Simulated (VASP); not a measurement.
All values below come from PBEsol GGA, VASP's PBE PAW potentials (set 64) (plane waves; VASP).

VASP input:

POSCAR:
```
Mn3PtN
1
    3.7320784900     0.0000000000     0.0000000000
    0.0000000000     3.7320784900     0.0000000000
    0.0000000000     0.0000000000     3.7320784900
Mn Pt N
3 1 1
Direct
  0.0000000000   0.5000000000   0.5000000000
  0.5000000000   0.0000000000   0.5000000000
  0.5000000000   0.5000000000   0.0000000000
  0.0000000000   0.0000000000   0.0000000000
  0.5000000000   0.5000000000   0.5000000000
```

**INCAR**
```
ALGO  =  Normal
EDIFF  =  1E-7
ENCUT  =  520
GGA  =  PS
ISIF  =  2
ISMEAR  =  -5
LASPH  =  .TRUE.
LCHARG  =  .TRUE.
LEFG  =  .TRUE.
LMAXMIX  =  6
LORBIT  =  11
LREAL  =  .FALSE.
LWAVE  =  .FALSE.
NEDOS  =  601
NELM  =  100
PREC  =  Accurate
SYSTEM  =  Mn3PtN
```

**KPOINTS**
```
Automatic mesh
0
Gamma
9 9 9
0 0 0
```

POTCAR, in this order: Mn_pv Pt N (PBE.64 set). Program: vasp_std.

Unless said otherwise, spin-orbit coupling is left out, though it shifts the bands of the heavy elements here.

**Question.** Estimate the energy per atom (σ→0), band gap (on the k-mesh).

**Answer.** 
```json
{
  "energy per atom (σ→0)": "-9.246 eV/atom",
  "band gap (on the k-mesh)": "none (metal, semimetal or under 0.01 eV)"
}
```

**OSZICAR**
```
...
DAV:  17    -0.462322258195E+02    0.14052E-04   -0.22010E-06  2224   0.934E-03    0.299E-03
DAV:  18    -0.462322098941E+02    0.15925E-04   -0.34414E-07  2320   0.482E-03    0.160E-03
DAV:  19    -0.462322044319E+02    0.54621E-05   -0.90812E-08  1320   0.195E-03    0.466E-04
DAV:  20    -0.462322023620E+02    0.20699E-05   -0.31547E-08  1264   0.924E-04    0.250E-04
DAV:  21    -0.462322020217E+02    0.34038E-06   -0.94901E-09  1240   0.647E-04    0.118E-04
DAV:  22    -0.462322024140E+02   -0.39229E-06   -0.23388E-09  1240   0.307E-04    0.612E-05
DAV:  23    -0.462322023710E+02    0.42942E-07   -0.70002E-10  1248   0.157E-04
   1 F= -.46232202E+02 E0= -.46232202E+02  d E =0.000000E+00
```

The structure comes from a computed database's Mn3PtN entry (Pm-3m); how it stands against other phases isn't given here. It was relaxed first, which changed the volume by -17 %. The run is not spin-polarised, so no magnetic state was tried.
